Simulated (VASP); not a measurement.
Computed with HSE06 screened hybrid, VASP's PBE PAW potentials (set 64) (plane waves; VASP 6.6.1).

VASP input:

INCAR:
```
SYSTEM = Ga37N36
PREC = Normal
ENCUT = 400
EDIFF = 1E-5
NELM = 50
ALGO = Normal
LREAL = Auto
LASPH = .TRUE.
ISMEAR = 0
SIGMA = 0.05
GGA = PE
LMAXMIX = 4
LWAVE = .FALSE.
LCHARG = .FALSE.
NELMIN = 4
ISYM = 0
NELECT = 289.0
ISPIN = 2
NUPDOWN = 1
MAGMOM = 73*0.0137
LORBIT = 10
HFSCREEN = 0.2
AEXX = 0.25
LHFCALC = .TRUE.
PRECFOCK = Fast
ISIF = 0
```

POSCAR:
```
Ga37N36
1
    4.8683178927    -8.4321738171     0.0000000000
    4.8683178927     8.4321738171     0.0000000000
    0.0000000000     0.0000000000    10.5562839806
Ga N
37 36
Direct
  0.2211371945   0.1091734478   0.2463441497
  0.1092293411   0.2211499028   0.0029436656
  0.2132474065   0.0927441077   0.7642558639
  0.0947674850   0.2141364089   0.4811151271
  0.2210366750   0.4451814152   0.2463058373
  0.1091110097   0.5573642245   0.0038942660
  0.2131496748   0.4532166098   0.7639587116
  0.1098684770   0.5563540347   0.4999199775
  0.2226558252   0.7779547672   0.2507422645
  0.1090892560   0.8847559138   0.0040126681
  0.2219600192   0.7773868651   0.7512622915
  0.1099510915   0.8868113065   0.4999476890
  0.5574996453   0.1089746053   0.2438704832
  0.4453872501   0.2208997214   0.0032033881
  0.5573427132   0.1091618182   0.7502351396
  0.4523318000   0.2131703521   0.4805411208
  0.5568136938   0.4450510860   0.2465136313
  0.4452605091   0.5573373860   0.0031007834
  0.5737720536   0.4532998409   0.7644986783
  0.4520568782   0.5720178439   0.4809362430
  0.5573683991   0.7815096948   0.2440867633
  0.4433521662   0.8881986854   0.9979841078
  0.5573081366   0.7809265788   0.7501981269
  0.4427862984   0.8879279753   0.4997845479
  0.8850413038   0.1091274245   0.2441139346
  0.7784392826   0.2232407197   0.9979994224
  0.8856935876   0.1092414468   0.7501370485
  0.7784089061   0.2234854872   0.4996587877
  0.8883696994   0.4437839903   0.2508162875
  0.7814919865   0.5573044916   0.0042364463
  0.8889018177   0.4444355469   0.7512629679
  0.7787943247   0.5559943891   0.4998401252
  0.8883908966   0.7778876363   0.2508338431
  0.7783346359   0.8882390315   0.9980469578
  0.8889771438   0.7773422474   0.7513544738
  0.7784812681   0.8880555413   0.4997632420
  0.3341884116   0.3330426878   0.6117654475
  0.2222749317   0.1114361184   0.4378901424
  0.1100253532   0.2215862675   0.1906016444
  0.2214873397   0.1093872059   0.9462055971
  0.1186190465   0.2257739049   0.6873593585
  0.2221613512   0.4441484618   0.4377311564
  0.1101179241   0.5562513280   0.1906630579
  0.2214116212   0.4450415460   0.9459522086
  0.1093322704   0.5569709862   0.6880207084
  0.2224532074   0.7778664845   0.4390978537
  0.1101426085   0.8871617735   0.1907560646
  0.2214777705   0.7772668430   0.9383051143
  0.1093711096   0.8853154383   0.6880743314
  0.5601911558   0.1061222758   0.4329051142
  0.4448187598   0.2214857733   0.1908756748
  0.5550747051   0.1115081729   0.9365737606
  0.4410955875   0.2252544603   0.6876951343
  0.5540043825   0.4435334614   0.4381418020
  0.4446945602   0.5564392766   0.1907562879
  0.5568854568   0.4449091867   0.9463089072
  0.4407741290   0.5481636726   0.6874861214
  0.5601376559   0.7869623218   0.4330883989
  0.4431671467   0.8881524367   0.1853607776
  0.5550002685   0.7764754673   0.9365688942
  0.4440182419   0.8884084911   0.6875044597
  0.8796854069   0.1063869592   0.4331143425
  0.7783767650   0.2232809009   0.1853654555
  0.8901088241   0.1115885641   0.9364885788
  0.7781037485   0.2224397991   0.6874839025
  0.8882524469   0.4438741771   0.4391219720
  0.7789205149   0.5561187271   0.1909409557
  0.8891369174   0.4450920686   0.9383242850
  0.7809394322   0.5569516359   0.6879794378
  0.8883795463   0.7775912117   0.4391044316
  0.7782504830   0.8882589554   0.1854165341
  0.8891362365   0.7771679750   0.9384167910
  0.7780498315   0.8884814389   0.6875092333
```

**KPOINTS**
```
kpoints
0
Gamma
  1 1 1
0 0 0
```

POTCAR, in this order: Ga N (PBE.64 set). Program: vasp_gam. Read from the step before: WAVECAR.

Output of the run:

**OSZICAR**
```
       N       E                     dE             d eps       ncg     rms          rms(c)
DAV:   1    -0.533822971858E+03   -0.53382E+03   -0.23007E+01   732   0.125E+01    0.970E+00
DAV:   2    -0.534000229480E+03   -0.17726E+00   -0.78282E-01   849   0.151E+00    0.666E+00
DAV:   3    -0.533954636929E+03    0.45593E-01   -0.28524E-02   849   0.388E-01    0.388E+00
DAV:   4    -0.533934298695E+03    0.20338E-01   -0.16557E-02   834   0.239E-01    0.220E+00
DAV:   5    -0.533928038916E+03    0.62598E-02   -0.44415E-03   834   0.131E-01    0.123E+00
DAV:   6    -0.533925799415E+03    0.22395E-02   -0.11393E-03   834   0.777E-02    0.681E-01
DAV:   7    -0.533925053425E+03    0.74599E-03   -0.38276E-04   831   0.459E-02    0.379E-01
DAV:   8    -0.533924810471E+03    0.24295E-03   -0.12499E-04   834   0.270E-02    0.211E-01
DAV:   9    -0.533924735258E+03    0.75213E-04   -0.45493E-05   690   0.159E-02    0.117E-01
DAV:  10    -0.533924714608E+03    0.20651E-04   -0.15263E-05   483   0.921E-03    0.643E-02
DAV:  11    -0.533924710580E+03    0.40275E-05   -0.65191E-06   447   0.519E-03
   1 F= -.53392471E+03 E0= -.53392471E+03  d E =-.346136E-12  mag=     1.0000
```

**OUTCAR**
```
------------------------ aborting loop because EDIFF is reached ----------------------------------------
  volume of cell :      866.68
      direct lattice vectors                 reciprocal lattice vectors
     4.868317893 -8.432173817  0.000000000     0.102704879 -0.059296690  0.000000000
     4.868317893  8.432173817  0.000000000     0.102704879  0.059296690  0.000000000
     0.000000000  0.000000000 10.556283981     0.000000000  0.000000000  0.094730305
  FREE ENERGIE OF THE ION-ELECTRON SYSTEM (eV)
  ---------------------------------------------------
  free  energy   TOTEN  =      -533.9247105803 eV

  energy  without entropy=     -533.9247105803  energy(sigma->0) =     -533.92471058

  exchange ACFDT corr.  =         0.00000000  see jH, gK, PRB 81, 115126

 total charge

# of ion       s       p       d       tot
------------------------------------------
    1        1.012   1.388   0.384   2.784
    2        1.009   1.391   0.386   2.786
    3        1.032   1.374   0.374   2.780
    4        1.024   1.397   0.384   2.805
    5        1.012   1.389   0.384   2.785
    6        1.013   1.400   0.387   2.800
    7        1.031   1.376   0.375   2.782
    8        1.009   1.376   0.378   2.763
    9        1.008   1.393   0.386   2.787
   10        1.013   1.400   0.387   2.801
   11        1.012   1.401   0.389   2.802
   12        1.009   1.375   0.378   2.762
   13        1.013   1.411   0.395   2.819
   14        1.008   1.391   0.386   2.785
   15        1.009   1.331   0.367   2.707
   16        1.026   1.398   0.384   2.807
   17        1.012   1.388   0.384   2.783
   18        1.008   1.391   0.386   2.785
   19        1.032   1.374   0.374   2.780
   20        1.025   1.398   0.384   2.806
   21        1.012   1.410   0.394   2.817
   22        1.010   1.386   0.382   2.778
   23        1.009   1.329   0.366   2.704
   24        1.012   1.411   0.395   2.817
   25        1.012   1.411   0.394   2.817
   26        1.010   1.386   0.382   2.778
   27        1.009   1.328   0.366   2.703
   28        1.012   1.410   0.394   2.816
   29        1.008   1.393   0.386   2.787
   30        1.013   1.400   0.387   2.800
   31        1.012   1.401   0.389   2.802
   32        1.009   1.375   0.378   2.761
   33        1.008   1.394   0.386   2.788
   34        1.010   1.386   0.382   2.777
   35        1.012   1.401   0.389   2.802
   36        1.012   1.410   0.394   2.816
   37        1.112   1.383   0.446   2.941
   38        1.245   2.419   0.000   3.664
   39        1.229   2.456   0.000   3.684
   40        1.230   2.459   0.000   3.689
   41        1.253   2.397   0.000   3.650
   42        1.244   2.420   0.000   3.665
   43        1.229   2.459   0.000   3.689
   44        1.230   2.459   0.000   3.689
   45        1.230   2.463   0.000   3.693
   46        1.230   2.454   0.000   3.683
   47        1.229   2.460   0.000   3.689
   48        1.228   2.455   0.000   3.683
   49        1.230   2.463   0.000   3.693
   50        1.230   2.474   0.000   3.704
   51        1.229   2.456   0.000   3.684
   52        1.231   2.446   0.000   3.677
   53        1.253   2.397   0.000   3.650
   54        1.245   2.419   0.000   3.663
   55        1.229   2.456   0.000   3.684
   56        1.230   2.459   0.000   3.689
   57        1.253   2.397   0.000   3.650
   58        1.230   2.474   0.000   3.703
   59        1.228   2.460   0.000   3.687
   60        1.231   2.446   0.000   3.677
   61        1.231   2.446   0.000   3.677
   62        1.230   2.473   0.000   3.703
   63        1.228   2.460   0.000   3.687
   64        1.231   2.446   0.000   3.677
   65        1.231   2.446   0.000   3.677
   66        1.230   2.453   0.000   3.683
   67        1.229   2.460   0.000   3.689
   68        1.228   2.454   0.000   3.682
   69        1.230   2.463   0.000   3.693
   70        1.230   2.453   0.000   3.683
   71        1.228   2.460   0.000   3.687
   72        1.228   2.454   0.000   3.682
   73        1.231   2.446   0.000   3.677
--------------------------------------------------
tot         81.977 139.516  14.259 235.752

 magnetization (x)

# of ion       s       p       d       tot
------------------------------------------
    1        0.007   0.002   0.001   0.010
    2        0.004  -0.000  -0.000   0.003
    3        0.003  -0.002   0.000   0.001
    4       -0.001  -0.004   0.003  -0.002
    5        0.007   0.002   0.001   0.010
    6        0.004   0.000  -0.000   0.005
    7        0.003  -0.002   0.000   0.001
    8        0.010   0.002   0.000   0.012
    9        0.003  -0.000  -0.000   0.002
   10        0.004   0.000  -0.000   0.005
   11        0.004  -0.000  -0.000   0.003
   12        0.010   0.002   0.000   0.012
...
```
(Selected blocks of OUTCAR.)

The cell is charged, with a uniform compensating background. The supercell is sampled at Γ alone, which is coarse: total energies, pressure and levels can be off, energies of defects by several tenths of an eV.

The cell is a supercell with a defect, built from GaN (wurtzite): Ga_i, charge +2. The cell's shape comes from a PBE relaxation.
